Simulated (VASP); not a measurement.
Here is the system:

```
CELL_PARAMETERS angstrom
     -2.86350     2.84118     1.59930
      2.86350    -2.84118     1.59930
      2.86350     2.84118    -1.59930
ATOMIC_POSITIONS crystal
  Sn 0.25000 0.75000 0.50000
  Sn 0.00000 0.00561 0.00561
```

The numbers are results of PBE GGA, VASP's PBE PAW potentials (set 64) (plane waves; VASP), not measurements. Settings: 400 eV cut-off, 12×12×12 Γ-centred mesh, first-order Methfessel-Paxton smearing of 0.10 eV, potentials Sn_d.

Which forces act on the atoms, in eV/Å?

```
atom      Fx     Fy      Fz
----  ------  -----  ------
Sn1    0.156  0.000  -0.027
Sn2   -0.156  0.000   0.027
```

Give the stress tensor in GPa (positive for a compressed cell).

```
5.81  0.00  0.31
0.00  6.98  0.00
0.31  0.00  3.01
```
The pressure is its mean diagonal, 5.27 GPa.

The compound is Sn in the beta structure. The cell was not relaxed at this level.
